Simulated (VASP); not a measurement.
Here is the system:

```
C
1.0
    1.23072    -2.13166     0.00000
    1.23072     2.13166     0.00000
    0.00000     0.00000     7.19296
C
4
Direct
  0.00000   0.00000   0.25000
  0.00000   0.00000   0.75000
  0.33333   0.66667   0.25000
  0.66667   0.33333   0.75000
```

Calculation: optB86b-vdW, VASP's PBE PAW potentials (set 64) (plane waves; VASP). Settings: 520 eV cut-off, 9×9×3 Γ-centred mesh, Gaussian smearing of 0.050 eV, potentials C.

Energy and stress use the plane-wave basis of the starting cell.

**Question.** The ions, cell shape and volume are relaxed. Predict the relaxed structure.

**Answer.** 
```
C
1.0
    1.23387    -2.13713     0.00000
    1.23387     2.13713     0.00000
    0.00000     0.00000     6.51547
C
4
Direct
  0.00000   0.00000   0.25000
  0.00000   0.00000   0.75000
  0.33333   0.66667   0.25000
  0.66667   0.33333   0.75000
```
Space group P6_3/mmc (194), at a tolerance of 0.03 Å.

**Question.** How do energy and volume change from the first to the last step?

**Answer.** The energy (σ→0) changes by -7.9 meV/atom and the volume by -9.0 %, in 9 ionic steps.

The compound is C in the graphite structure. This run relaxes it, but stops with a compressive stress of 0.30 GPa along c. The layers are soft in that direction, so c isn't fully relaxed and comes out somewhat too short. Symmetry was kept, so distortions that lower it aren't found. The k-mesh is coarse (spacing up to 0.33 per Å, 2π included), so the numbers may not be converged in it.
